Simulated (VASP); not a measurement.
All values below come from AM05 GGA, VASP's PBE PAW potentials (set 64) (plane waves; VASP 6.6.1).

VASP input:

### INCAR
```
SYSTEM = HgSe
PREC = Accurate
ENCUT = 520
EDIFF = 1E-6
NELM = 100
ALGO = Normal
LREAL = .FALSE.
LASPH = .TRUE.
ISMEAR = 0
SIGMA = 0.05
GGA = AM
LMAXMIX = 6
LWAVE = .FALSE.
LCHARG = .FALSE.
IBRION = 2
ISIF = 3
NSW = 60
EDIFFG = -0.01
```

KPOINTS:
```
Automatic mesh
0
Gamma
  7 7 7
0 0 0
```

### POSCAR
```
HgSe
1
    0.0000000000     3.0400000000     3.0400000000
    3.0400000000     0.0000000000     3.0400000000
    3.0400000000     3.0400000000     0.0000000000
Hg Se
1 1
Direct
  0.0000000000   0.0000000000   0.0000000000
  0.2500000000   0.2500000000   0.2500000000
```

POTCAR, in this order: Hg Se (PBE.64 set). Program: vasp_std.

Output of the run:

File OSZICAR:
```
       N       E                     dE             d eps       ncg     rms          rms(c)
DAV:   1     0.109355362010E+03    0.10936E+03   -0.88530E+03   528   0.125E+03
DAV:   2     0.178086281983E-01   -0.10934E+03   -0.10399E+03   570   0.277E+02
DAV:   3    -0.455739526078E+01   -0.45752E+01   -0.45506E+01   605   0.579E+01
DAV:   4    -0.458349723102E+01   -0.26102E-01   -0.26097E-01   555   0.438E+00
DAV:   5    -0.458364789588E+01   -0.15066E-03   -0.15066E-03   615   0.317E-01    0.848E+00
DAV:   6    -0.429778525631E+01    0.28586E+00   -0.59020E-01   737   0.119E+01    0.641E+00
DAV:   7    -0.428444213187E+01    0.13343E-01   -0.13379E-01   575   0.308E+00    0.267E+00
DAV:   8    -0.428300288302E+01    0.14392E-02   -0.18090E-02   545   0.197E+00    0.231E-01
DAV:   9    -0.428284376996E+01    0.15911E-03   -0.21609E-03   605   0.746E-01    0.950E-02
DAV:  10    -0.428285149409E+01   -0.77241E-05   -0.18370E-04   545   0.198E-01    0.288E-02
DAV:  11    -0.428287357420E+01   -0.22080E-04   -0.69992E-05   520   0.934E-02    0.168E-02
DAV:  12    -0.428287117059E+01    0.24036E-05   -0.12660E-05   615   0.575E-02    0.589E-03
DAV:  13    -0.428287175230E+01   -0.58171E-06   -0.20201E-06   507   0.102E-02
   1 F= -.42828718E+01 E0= -.42827593E+01  d E =-.428287E+01
       N       E                     dE             d eps       ncg     rms          rms(c)
DAV:   1    -0.481409899152E+01   -0.53123E+00   -0.11087E+01   540   0.433E+01    0.649E+00
DAV:   2    -0.436170925640E+01    0.45239E+00   -0.10485E+00   540   0.154E+01    0.234E+00
DAV:   3    -0.430668171296E+01    0.55028E-01   -0.13042E-01   555   0.399E+00    0.228E+00
DAV:   4    -0.429827846672E+01    0.84032E-02   -0.13664E-02   550   0.886E-01    0.440E-01
DAV:   5    -0.429766102236E+01    0.61744E-03   -0.21632E-03   575   0.662E-01    0.801E-02
DAV:   6    -0.429770858632E+01   -0.47564E-04   -0.32640E-04   565   0.173E-01    0.284E-02
DAV:   7    -0.429773067062E+01   -0.22084E-04   -0.22078E-05   600   0.376E-02    0.134E-02
DAV:   8    -0.429773327882E+01   -0.26082E-05   -0.24021E-06   537   0.118E-02    0.239E-03
DAV:   9    -0.429773378746E+01   -0.50865E-06   -0.49734E-07   428   0.608E-03
   2 F= -.42977338E+01 E0= -.42976214E+01  d E =-.148620E-01
       N       E                     dE             d eps       ncg     rms          rms(c)
DAV:   1    -0.433707836599E+01   -0.39345E-01   -0.77485E-01   540   0.111E+01    0.139E+00
DAV:   2    -0.430360142846E+01    0.33477E-01   -0.82032E-02   545   0.451E+00    0.481E-01
DAV:   3    -0.430007410957E+01    0.35273E-02   -0.10988E-02   535   0.110E+00    0.480E-01
DAV:   4    -0.429975854042E+01    0.31557E-03   -0.95246E-04   550   0.320E-01    0.399E-02
DAV:   5    -0.429972396252E+01    0.34578E-04   -0.33893E-04   550   0.283E-01    0.519E-02
DAV:   6    -0.429972258457E+01    0.13779E-05   -0.49855E-05   555   0.102E-01    0.809E-03
DAV:   7    -0.429972306309E+01   -0.47852E-06   -0.57519E-07   420   0.624E-03
   3 F= -.42997231E+01 E0= -.42996106E+01  d E =-.168513E-01
```

**OUTCAR**
```
------------------------ aborting loop because EDIFF is reached ----------------------------------------
  FORCE on cell =-STRESS in cart. coord.  units (eV):
  Direction    XX          YY          ZZ          XY          YZ          ZX
  --------------------------------------------------------------------------------------
  Total        0.0024095      0.0024095      0.0024095     -0.0000000     -0.0000000      0.0000000
  in kB        0.0658327      0.0658327      0.0658327     -0.0000000     -0.0000000      0.0000000
  external PRESSURE =       0.0658327 kB  Pullay stress =       0.0000000 kB
  volume of cell :       58.64
      direct lattice vectors                 reciprocal lattice vectors
     0.000000000  3.083559154  3.083559154    -0.162150286  0.162150286  0.162150286
     3.083559154  0.000000000  3.083559154     0.162150286 -0.162150286  0.162150286
     3.083559154  3.083559154  0.000000000     0.162150286  0.162150286 -0.162150286
  FREE ENERGIE OF THE ION-ELECTRON SYSTEM (eV)
  ---------------------------------------------------
  free  energy   TOTEN  =        -4.2997230631 eV

  energy  without entropy=       -4.2994981908  energy(sigma->0) =       -4.29961063

 reached required accuracy - stopping structural energy minimisation
```
(Selected blocks of OUTCAR.)

**CONTCAR**
```
HgSe
   1.00000000000000
     0.0000000000000000    3.0835591537794258    3.0835591537794258
     3.0835591537794258    0.0000000000000000    3.0835591537794258
     3.0835591537794258    3.0835591537794258    0.0000000000000000
  Hg              Se
     1     1
Direct
     0.0000000000000000    0.0000000000000000    0.0000000000000000
     0.2500000000000000    0.2500000000000000    0.2500000000000000
```

Energy and stress use the plane-wave basis of the starting cell.

The compound is HgSe in the zinc blende structure. This run relaxes it. Symmetry was kept, so distortions that lower it aren't found.
